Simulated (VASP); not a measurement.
Output of a VASP run:

OSZICAR:
```
       N       E                     dE             d eps       ncg     rms          rms(c)
DAV:   1     0.126449119248E+03    0.12645E+03   -0.10351E+04   180   0.117E+03
DAV:   2    -0.405575525801E+01   -0.13050E+03   -0.12367E+03   187   0.303E+02
DAV:   3    -0.629131969540E+01   -0.22356E+01   -0.22321E+01   222   0.469E+01
DAV:   4    -0.629952454809E+01   -0.82049E-02   -0.82045E-02   222   0.242E+00
DAV:   5    -0.629962515505E+01   -0.10061E-03   -0.10060E-03   250   0.287E-01    0.787E+00
DAV:   6    -0.596670526191E+01    0.33292E+00   -0.10544E+00   208   0.158E+01    0.679E+00
DAV:   7    -0.593020060468E+01    0.36505E-01   -0.20385E-01   180   0.467E+00    0.340E+00
DAV:   8    -0.591880444432E+01    0.11396E-01   -0.30957E-02   222   0.206E+00    0.114E+00
DAV:   9    -0.591814539698E+01    0.65905E-03   -0.56898E-03   180   0.109E+00    0.129E-01
DAV:  10    -0.591811275521E+01    0.32642E-04   -0.16747E-04   230   0.106E-01    0.647E-02
DAV:  11    -0.591812428145E+01   -0.11526E-04   -0.18146E-05   236   0.516E-02    0.540E-03
DAV:  12    -0.591812390563E+01    0.37582E-06   -0.89189E-07   167   0.127E-02
   1 F= -.59181239E+01 E0= -.59166866E+01  d E =-.431206E-02
```

### OUTCAR
```
------------------------ aborting loop because EDIFF is reached ----------------------------------------
  FORCE on cell =-STRESS in cart. coord.  units (eV):
  Direction    XX          YY          ZZ          XY          YZ          ZX
  --------------------------------------------------------------------------------------
  Total       -0.1483644     -0.1483644      0.6672276      0.0000000     -0.0000000      0.0000000
  in kB       -6.7191198     -6.7191198     30.2173794      0.0000000     -0.0000000      0.0000000
  external PRESSURE =       5.5930466 kB  Pullay stress =       0.0000000 kB
  volume of cell :       35.38
      direct lattice vectors                 reciprocal lattice vectors
     3.061390000  0.000000000  0.000000000     0.326649006  0.000000000  0.000000000
     0.000000000  3.061390000  0.000000000     0.000000000  0.326649006  0.000000000
     0.000000000  0.000000000  3.774770000     0.000000000  0.000000000  0.264916803
 POSITION                                       TOTAL-FORCE (eV/Angst)
 -----------------------------------------------------------------------------------
      0.00000      0.00000      0.00000         0.000000      0.000000      0.000000
      1.53069      1.53069      1.88739         0.000000      0.000000      0.000000
 -----------------------------------------------------------------------------------
    total drift:                               -0.000000      0.000000      0.000000
  FREE ENERGIE OF THE ION-ELECTRON SYSTEM (eV)
  ---------------------------------------------------
  free  energy   TOTEN  =        -5.9181239056 eV

  energy  without entropy=       -5.9138118412  energy(sigma->0) =       -5.91668655
```
(Selected blocks of OUTCAR.)

File POSCAR:
```
HgPd
1
    3.0613900000     0.0000000000     0.0000000000
    0.0000000000     3.0613900000     0.0000000000
    0.0000000000     0.0000000000     3.7747700000
Hg Pd
1 1
Direct
  0.0000000000   0.0000000000   0.0000000000
  0.5000000000   0.5000000000   0.5000000000
```

### Question
Write an INCAR and KPOINTS that could have produced this output.

### Answer
One answer among several that fit: the input of the run itself, PBE GGA, plane waves, VASP's PBE PAW potentials (set 64).

### KPOINTS
```
K-points
0
gamma
 3 3 2
0 0 0
```

INCAR:
```
SYSTEM  =  HgPd
PREC  =  Accurate; ENCUT  =  400; LREAL  =  .False.
LASPH  =  .True.
EDIFF  =  1E-6; NELM  =  100; ALGO  =  Normal
LMAXMIX  =  6
ISMEAR  =  1; SIGMA  =  0.1
GGA  =  PE
ISIF  =  2
LWAVE  =  .False.; LCHARG  =  .False.
```

POTCAR, in this order: Hg Pd (PBE.64 set). Program: vasp_std.

The structure comes from a computed database's HgPd entry (P4/mmm); how it stands against other phases isn't given here. The cell was not relaxed at this level. The k-mesh is coarse (spacing up to 0.83 per Å, 2π included), so the numbers may not be converged in it. The run is one of a series of settings (KPOINTS 3×3×2 Γ-centred mesh against the base run), some of them coarse on purpose.
